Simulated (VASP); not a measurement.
# SrCaTi2O6 (P1) in VASP: single point with PBEsol

Aim: the single point of SrCaTi2O6 with PBEsol.

All numbers are computed with VASP 6.6.1; they aren't measurements. Logs are shortened: lines on timing, memory, paths and dates and some standing lists are left out, and cuts for length are marked.

### 1 The cell of the first run

The typed cell holds 40 atoms: a = 7.707 Å, b = 7.707 Å, c = 7.707 Å, α = 90.00°, β = 90.00°, γ = 90.00°.

### 2 Single point, PBEsol

INCAR reads:

```
SYSTEM = SrCaTi2O6
PREC     = Accurate       ! precision mode
ENCUT    = 520            ! plane-wave cutoff, eV
EDIFF    = 1E-6           ! SCF threshold, eV
ISMEAR   = -1             ! smearing method
SIGMA    = 0.05           ! smearing width, eV
LREAL    = Auto         
LASPH    = .TRUE.         ! aspherical terms in the spheres
NELM     = 60             ! most SCF steps
ALGO     = Normal         ! electronic algorithm
ISIF     = 2              ! what is computed and relaxed
LWAVE    = .FALSE.        ! write WAVECAR
LCHARG   = .FALSE.        ! write CHGCAR
GGA      = PS             ! functional
ISYM     = 0            
NBANDS   = 186            ! bands
```

KPOINTS reads:

```
Automatic mesh
0
Gamma
  1 1 1
  0.25 0.25 0.25
```

POSCAR reads:

```
SrCaTi2O6
1.0
    7.7065214215      0.0000000000      0.0000000000
    0.0000000000      7.7065214215      0.0000000000
    0.0000000000      0.0000000000      7.7065214215
Sr Ca Ti O
4 4 8 24
Direct
    0.0127570000      0.0004070000      0.0093520000
    0.9930110000      0.5022950000      0.4960780000
    0.4974920000      0.5030390000      0.9928520000
    0.4901370000      0.5017840000      0.4934270000
    0.0133550000      0.0049060000      0.5222330000
    0.9923550000      0.5049200000      0.9950140000
    0.5172940000      0.0031050000      0.0237820000
    0.5200750000      0.0033800000      0.5139340000
    0.2529090000      0.2518310000      0.2553620000
    0.2558110000      0.2510880000      0.7556180000
    0.2517730000      0.7576600000      0.2570590000
    0.2571150000      0.7571390000      0.7535570000
    0.7555190000      0.2519160000      0.2536670000
    0.7531110000      0.2505480000      0.7555360000
    0.7561420000      0.7556960000      0.2536310000
    0.7526030000      0.7555150000      0.7554540000
    0.2828720000      0.2080430000      0.9978110000
    0.2197080000      0.2755480000      0.4975690000
    0.2778330000      0.7869010000      0.9984360000
    0.2283990000      0.7179270000      0.4980490000
    0.7185740000      0.2644330000      0.9990130000
    0.7799330000      0.2165240000      0.4983850000
    0.7297060000      0.7284060000      0.9993560000
    0.7750380000      0.7790990000      0.4992880000
    0.9976400000      0.2824230000      0.2125530000
    0.9982820000      0.2191630000      0.7722770000
    0.9988430000      0.7124000000      0.2201720000
    0.9996520000      0.7752430000      0.7679090000
    0.4975440000      0.2090780000      0.2791650000
    0.4980100000      0.2707720000      0.7170740000
    0.4986360000      0.7861670000      0.2731320000
    0.4990680000      0.7229700000      0.7253950000
    0.2035600000      0.9973510000      0.2810020000
    0.2696810000      0.9976480000      0.7050170000
    0.2790660000      0.4961670000      0.2238520000
    0.2228560000      0.4965200000      0.7864380000
    0.7733790000      0.9978080000      0.2212320000
    0.7114590000      0.9978200000      0.7721770000
    0.7202170000      0.4970650000      0.2728060000
    0.7742640000      0.4970080000      0.7356360000
```

Potentials or basis: VASP PAW PBE potentials, release 64 (Sr_sv, Ca_sv, Ti_sv, O).

Launch:

```console
cat potpaw_PBE.64/Sr_sv/POTCAR potpaw_PBE.64/Ca_sv/POTCAR potpaw_PBE.64/Ti_sv/POTCAR potpaw_PBE.64/O/POTCAR > POTCAR
mpirun -np 1 vasp_std > vasp.out
```

OUTCAR:

```text
SYSTEM = SrCaTi2O6
   PREC = Accurate
   ENCUT = 520
   EDIFF = 1E-6
   ISMEAR = -1
   LREAL = Auto
   LASPH = .TRUE.
   NELM = 60
   ISIF = 2
   GGA = PS
   ISYM = 0

 ion  position               nearest neighbor table
   1  0.013  0.000  0.009-  37 2.46  26 2.49  28 2.55  33 2.56  19 2.62  17 2.63  25 2.68  27 2.75
                            38 2.96  23 3.03  21 3.05  34 3.07  11 3.25   9 3.28  12 3.31  15 3.32
   2  0.993  0.502  0.496-  20 2.46  18 2.47  40 2.50  27 2.67  24 2.72  39 2.72  22 2.75  25 2.77
                            36 2.85  28 2.97  35 3.04  26 3.05  13 3.25  15 3.26   9 3.34  14 3.34
   3  0.497  0.503  0.993-  35 2.45  23 2.49  21 2.51  36 2.65  32 2.67  39 2.76  19 2.77  30 2.78
                            17 2.81  40 2.91  31 3.07  29 3.16  10 3.25  12 3.27  16 3.32  14 3.32
   4  0.490  0.502  0.493-  39 2.46  32 2.47  30 2.48  20 2.62  35 2.64  18 2.72  31 2.77  29 2.80
                            40 2.88  36 3.06  24 3.06  22 3.13   9 3.23  11 3.25  10 3.33  12 3.33
   5  0.013  0.005  0.522-  33 2.37  34 2.43  22 2.44  24 2.54  26 2.54   1 3.75   2 3.84   2 3.88
                             1 3.95
   6  0.992  0.505  0.995-  27 2.36  36 2.40  25 2.40   3 3.81   1 3.82   2 3.85   2 3.86   1 3.89
                             3 3.89
   7  0.517  0.003  0.024-  17 2.41  38 2.45  37 2.49  19 2.49  29 2.53  21 2.55  31 2.55   1 3.82
                             3 3.86   3 3.86   1 3.89
   8  0.520  0.003  0.514-  29 2.41  34 2.43  38 2.48  31 2.50   4 3.85   4 3.88
   9  0.253  0.252  0.255-  18 1.89  35 1.91  29 1.92  33 2.01  25 2.01  17 2.03   4 3.23   1 3.28
                             2 3.34   3 3.38
  10  0.256  0.251  0.756-  30 1.90  17 1.91  36 1.92  34 1.99  26 2.00  18 2.02   3 3.25   1 3.33
                             4 3.33   2 3.44
  11  0.252  0.758  0.257-  20 1.89  33 1.89  31 1.92  27 2.00  19 2.02  35 2.04   1 3.25   4 3.25
                             2 3.35   3 3.40
  12  0.257  0.757  0.754-  34 1.89  32 1.90  19 1.91  28 1.99  20 2.00  36 2.04   3 3.27   1 3.31
[... 16 lines left out ...]
  24  0.775  0.779  0.499-  15 1.91  16 1.99   5 2.54   2 2.72   4 3.06
  25  0.998  0.282  0.213-  13 1.91   9 2.01   6 2.40   1 2.68   2 2.77
  26  0.998  0.219  0.772-  14 1.91  10 2.00   1 2.49   5 2.54   2 3.05
  27  0.999  0.712  0.220-  15 1.92  11 2.00   6 2.36   2 2.67   1 2.75
  28  1.000  0.775  0.768-  16 1.91  12 1.99   1 2.55   2 2.97
  29  0.498  0.209  0.279-   9 1.92  13 2.02   8 2.41   7 2.53   4 2.80   3 3.16
  30  0.498  0.271  0.717-  10 1.90  14 1.99   4 2.48   3 2.78
  31  0.499  0.786  0.273-  11 1.92  15 2.00   8 2.50   7 2.55   4 2.77   3 3.07
  32  0.499  0.723  0.725-  12 1.90  16 1.98   4 2.47   3 2.67
  33  0.204  0.997  0.281-  11 1.89   9 2.01   5 2.37   1 2.56
  34  0.270  0.998  0.705-  12 1.89  10 1.99   5 2.43   8 2.43   1 3.07
  35  0.279  0.496  0.224-   9 1.91  11 2.04   3 2.45   4 2.64   2 3.04
  36  0.223  0.497  0.786-  10 1.92  12 2.04   6 2.40   3 2.65   2 2.85   4 3.06
  37  0.773  0.998  0.221-  15 1.89  13 1.98   1 2.46   7 2.49
  38  0.711  0.998  0.772-  16 1.90  14 1.98   7 2.45   8 2.48   1 2.96
  39  0.720  0.497  0.273-  13 1.91  15 2.02   4 2.46   2 2.72   3 2.76
  40  0.774  0.497  0.736-  14 1.91  16 2.00   2 2.50   4 2.88   3 2.91

IMPORTANT INFORMATION: All symmetrisations will be switched off!
NOSYMM: (Re-)initialisation of all symmetry stuff for point group C_1.

----------------------------------------------------------------------------------------

                                     Primitive cell

  volume of cell :     457.6939

  direct lattice vectors                    reciprocal lattice vectors
     7.706521421  0.000000000  0.000000000     0.129760231  0.000000000  0.000000000
     0.000000000  7.706521421  0.000000000     0.000000000  0.129760231  0.000000000
     0.000000000  0.000000000  7.706521421     0.000000000  0.000000000  0.129760231

  length of vectors
     7.706521421  7.706521421  7.706521421     0.129760231  0.129760231  0.129760231

  position of ions in fractional coordinates (direct lattice)
     0.012757000  0.000407000  0.009352000
     0.993011000  0.502295000  0.496078000
     0.497492000  0.503039000  0.992852000
     0.490137000  0.501784000  0.493427000
     0.013355000  0.004906000  0.522233000
     0.992355000  0.504920000  0.995014000
[... 32 lines left out ...]
     0.720217000  0.497065000  0.272806000
     0.774264000  0.497008000  0.735636000

  ion indices of the primitive-cell ions
   primitive index   ion index
                 1           1
                 2           2
                 3           3
                 4           4
                 5           5
                 6           6
[... 32 lines left out ...]
                39          39
                40          40

----------------------------------------------------------------------------------------

 KPOINTS: Automatic mesh

Automatic generation of k-mesh.
 Grid dimensions read from file:
 generate k-points for:    1    1    1

 Generating k-lattice:

  Cartesian coordinates                     Fractional coordinates (reciprocal lattice)
     0.129760231  0.000000000  0.000000000     1.000000000  0.000000000  0.000000000
     0.000000000  0.129760231  0.000000000     0.000000000  1.000000000  0.000000000
     0.000000000  0.000000000  0.129760231     0.000000000  0.000000000  1.000000000

  Length of vectors
     0.129760231  0.129760231  0.129760231

  Shift w.r.t. Gamma in fractional coordinates (k-lattice)
     0.250000000  0.250000000  0.250000000

 Subroutine IBZKPT returns following result:
 ===========================================

 Found      4 irreducible k-points:

 Following reciprocal coordinates:
            Coordinates               Weight
  0.250000  0.250000  0.250000      2.000000
 -0.250000  0.250000  0.250000      2.000000
 -0.250000 -0.250000  0.250000      2.000000
  0.250000 -0.250000  0.250000      2.000000
   k-points           NKPTS =      4   k-points in BZ     NKDIM =      4   number of bands    NBANDS=    186
   number of dos      NEDOS =    301   number of ions     NIONS =     40
   total plane-waves  NPLWV = 216000
   dimension x,y,z NGX =    60 NGY =   60 NGZ =   60
   dimension x,y,z NGXF=   120 NGYF=  120 NGZF=  120
   ions per type =               4   4   8  24
   NGX,Y,Z   is equivalent  to a cutoff of  12.94, 12.94, 12.94 a.u.
   NGXF,Y,Z  is equivalent  to a cutoff of  25.89, 25.89, 25.89 a.u.
 SYSTEM =  SrCaTi2O6
   PREC   = accura    normal or accurate (medium, high low for compatibility)
   ISTART =      0    job   : 0-new  1-cont  2-samecut
   ICHARG =      2    charge: 1-file 2-atom 10-const
   ISPIN  =      1    spin polarized calculation?
   LNONCOLLINEAR =      F non collinear calculations
   LSORBIT =      F    spin-orbit coupling
   LASPH  =      T    aspherical Exc in radial PAW
   ENCUT  =  520.0 eV  38.22 Ry    6.18 a.u.  14.33 14.33 14.33*2*pi/ulx,y,z
   NELM   =     60;   NELMIN=  2; NELMDL= -5     # of ELM steps
   EDIFF  = 0.1E-05   stopping-criterion for ELM
   LREAL  =      T    real-space projection
   EDIFFG = 0.1E-04   stopping-criterion for IOM
   NSW    =      0    number of steps for IOM
   IBRION =     -1    ionic relax: 0-MD 1-quasi-New 2-CG
   NFREE  =      0    steps in history (QN), initial steepest desc. (CG)
   ISIF   =      2    stress and relaxation
   ISYM   =      0    0-nonsym 1-usesym 2-fastsym
   POTIM  = 0.5000    time-step for ionic-motion
   TEBEG  =    0.0;   TEEND  =   0.0 temperature during run
   PSTRESS=    0.0 pullay stress
   NELECT =     320.0000    total number of electrons
   NUPDOWN=      -1.0000    fix difference up-down
   EMIN   =  10.00;   EMAX   =-10.00  energy-range for DOS
   EFERMI =   0.00;   METHOD = LEGACY
   ISMEAR =    -1;   SIGMA  =   0.05  broadening in eV -4-tet -1-fermi 0-gaus
   EFERMI_NEDOS =   21; number of points for ismear=-14 and -15
   IALGO  =     38    algorithm
   IMIX   =      4    mixing-type and parameters
     AMIX     =   0.40;   BMIX     =  1.00
     AMIX_MAG =   1.60;   BMIX_MAG =  1.00
  volume/ion in A,a.u.               =      11.44        77.22
  Fermi-wavevector in a.u.,A,eV,Ry     =   1.453003  2.745777 28.724851  2.111217
  Thomas-Fermi vector in A             =   2.570320
   LORBIT       =      0    0 simple, 1 ext, 2 COOP (PROOUT), +10 PAW based schemes
   GGA     = PS    functional components
   LHFCALC =     F    Hartree Fock is set to
   AEXX    =    0.0000 exact exchange contribution
   IVDW    =     0    specifies the selected vdW correction
   LEPSILON=     F    determine dielectric tensor
   LRPA    =     F    only Hartree local field effects (RPA)
 non-spin polarized calculation
  energy-cutoff  :      520.00
  volume of cell :      457.69
 maximum number of plane-waves:     12341
 NGX is ok and might be reduce to    60
   NGX = 29   NGY = 29   NGZ = 29

 number of electron     319.9999973 magnetization

 Free energy of the ion-electron system (eV)
  ---------------------------------------------------
  ext. energy  EPLUGINS =         0.00000000
  ---------------------------------------------------
  free energy    TOTEN  =      -336.82565540 eV

  energy without entropy =     -336.82565540  energy(sigma->0) =     -336.82565540

 E-fermi :   5.1059     XC(G=0): -11.6068

 val. band max:        3.7694680413   @ k =   0.2500  -0.2500   0.2500
 cond. band min:       6.6554165237   @ k =   0.2500  -0.2500   0.2500
 fundamental gap:      2.8859484824
 Fermi energy:         5.1058612546

 k-point     1 :       0.2500    0.2500    0.2500
  band No.  band energies     occupation
      1     -51.9776      2.00000
      2     -51.9743      2.00000
      3     -51.9738      2.00000
      4     -51.9699      2.00000
      5     -51.9628      2.00000
      6     -51.9540      2.00000
[... 689 lines left out ...]
    171       7.6909      0.00000
    172       7.7587      0.00000
 [bands above 172 left out]

------------------------ aborting loop because EDIFF is reached ----------------------------------------

  FORCE on cell =-STRESS in cart. coord.  units (eV):
  Direction    XX          YY          ZZ          XY          YZ          ZX
  --------------------------------------------------------------------------------------
  -------------------------------------------------------------------------------------
  Total        2.1955779      1.4655210      2.9655722      0.0843785      0.0390078      0.7723981
  in kB        7.6857148      5.1301191     10.3811130      0.2953704      0.1365485      2.7038126
  external PRESSURE =       7.7323157 kB  Pullay stress =       0.0000000 kB

 VOLUME and BASIS-vectors are now :
 -----------------------------------------------------------------------------
  energy-cutoff  :      520.00
  volume of cell :      457.69
      direct lattice vectors                 reciprocal lattice vectors
     7.706521421  0.000000000  0.000000000     0.129760231  0.000000000  0.000000000
     0.000000000  7.706521421  0.000000000     0.000000000  0.129760231  0.000000000
     0.000000000  0.000000000  7.706521421     0.000000000  0.000000000  0.129760231

 POSITION                                       TOTAL-FORCE (eV/Angst)
 -----------------------------------------------------------------------------------
      0.09831      0.00314      0.07207        -0.018977     -0.009806      0.005189
      7.65266      3.87095      3.82304         0.006550     -0.007957     -0.008421
      3.83393      3.87668      7.65144        -0.006294     -0.014305     -0.023864
      3.77725      3.86701      3.80261        -0.003957     -0.013864     -0.015655
      0.10292      0.03781      4.02460        -0.008666     -0.032177     -0.022109
      7.64761      3.89118      7.66810        -0.008213     -0.015614     -0.017947
[... 32 lines left out ...]
      5.55037      3.83064      2.10239         0.023482      0.060128     -0.011082
      5.96688      3.83020      5.66919        -0.010464      0.058741      0.019178
 -----------------------------------------------------------------------------------
    total drift:                                0.003023     -0.008268     -0.000478

  FREE ENERGIE OF THE ION-ELECTRON SYSTEM (eV)
  ---------------------------------------------------
  free  energy   TOTEN  =      -336.8256553998 eV

  energy  without entropy=     -336.8256553998  energy(sigma->0) =     -336.82565540
```

It took 10 min on 1 thread of Intel Xeon 6975P-C (Granite Rapids), shared host; peak memory 0.63 GiB.

What came out:

| Quantity | Value |
| --- | --- |
| Free energy | -336.8257 eV |
| Pressure | 0.8 GPa |
| Largest force | 0.127 eV/Å |
| Band gap on the k mesh | 2.89 eV |

Forces in eV/Å, atoms in the order of the input:
```
Sr  -0.019 -0.010  0.005
Sr   0.007 -0.008 -0.008
Sr  -0.006 -0.014 -0.024
Sr  -0.004 -0.014 -0.016
Ca  -0.009 -0.032 -0.022
Ca  -0.008 -0.016 -0.018
Ca  -0.027 -0.028 -0.016
Ca  -0.024 -0.008 -0.024
Ti  -0.054 -0.090 -0.066
Ti  -0.090 -0.057 -0.054
Ti  -0.056 -0.057 -0.047
Ti  -0.094 -0.079 -0.032
Ti  -0.070 -0.082 -0.042
Ti  -0.052 -0.060 -0.083
Ti  -0.057 -0.075 -0.020
Ti  -0.045 -0.071 -0.050
O    0.029  0.014  0.033
O    0.038 -0.017  0.051
O    0.043  0.006  0.024
O    0.011  0.042  0.051
O    0.036 -0.001  0.045
O    0.005  0.012  0.041
O    0.005  0.028  0.031
O    0.028  0.014  0.029
O    0.032  0.032  0.005
O    0.059  0.045  0.000
O    0.044  0.029 -0.014
O    0.025  0.004  0.018
O    0.037  0.029  0.004
O    0.054 -0.006  0.017
O    0.030 -0.001  0.026
O    0.064  0.039 -0.016
O    0.021  0.046  0.045
O    0.037  0.051  0.021
O   -0.018  0.067  0.018
O    0.006  0.048  0.016
O    0.003  0.061  0.033
O    0.008  0.039  0.030
O    0.023  0.060 -0.011
O   -0.010  0.059  0.019
```

Levels at points of the mesh, in eV from the valence-band top:
```
           k point  band 156  band 157  band 158  band 159  band 160  band 161  band 162  band 163  band 164  band 165
(0.25, 0.25, 0.25)     -0.12     -0.06     -0.04     -0.02     -0.01      2.95      3.01      3.03      3.06      3.09
```

Caveat: the PAW data sets were made with another functional, which shifts forces and pressure a little; a shifted mesh leaves out Γ, where band edges can lie. A k mesh can miss the band edges.
